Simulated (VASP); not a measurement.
OSZICAR of a VASP run on Mg2Ge (antifluorite):

### OSZICAR
```
       N       E                     dE             d eps       ncg     rms          rms(c)
DAV:   1     0.706877113764E+02    0.70688E+02   -0.81672E+03   550   0.203E+03
DAV:   2    -0.101756047841E+01   -0.71705E+02   -0.69999E+02   555   0.375E+02
DAV:   3    -0.952491827860E+01   -0.85074E+01   -0.84801E+01   635   0.931E+01
DAV:   4    -0.976114305439E+01   -0.23622E+00   -0.23616E+00   615   0.168E+01
DAV:   5    -0.976650102980E+01   -0.53580E-02   -0.53579E-02   646   0.268E+00    0.333E+00
DAV:   6    -0.933178547378E+01    0.43472E+00   -0.57840E-01   640   0.384E+00    0.171E+00
DAV:   7    -0.923663818269E+01    0.95147E-01   -0.29495E-01   645   0.389E+00    0.511E-01
DAV:   8    -0.923507155544E+01    0.15666E-02   -0.15615E-02   630   0.216E+00    0.115E-01
DAV:   9    -0.923479721604E+01    0.27434E-03   -0.11813E-03   650   0.672E-01    0.237E-02
DAV:  10    -0.923479378355E+01    0.34325E-05   -0.52726E-05   610   0.677E-02    0.776E-03
DAV:  11    -0.923479701950E+01   -0.32359E-05   -0.67726E-06   620   0.305E-02    0.316E-03
DAV:  12    -0.923479688983E+01    0.12967E-06   -0.13285E-06   645   0.135E-02    0.772E-04
DAV:  13    -0.923479683202E+01    0.57804E-07   -0.91683E-08   419   0.211E-03
   1 F= -.92347968E+01 E0= -.92347968E+01  d E =0.000000E+00
```

### Question
Which electronic solver shows in the log?

### Answer
It is blocked Davidson (ALGO = Normal, or the opening steps of other solvers). The INCAR had ALGO = Normal.

### Question
Can the final energy be trusted as converged?

### Answer
Self-consistency was reached. It stopped with EDIFF = 1E-7, NELM = 100 (PBEsol GGA, plane waves, VASP's PBE PAW potentials (set 64)).

The compound is Mg2Ge in the antifluorite structure. It was relaxed first.
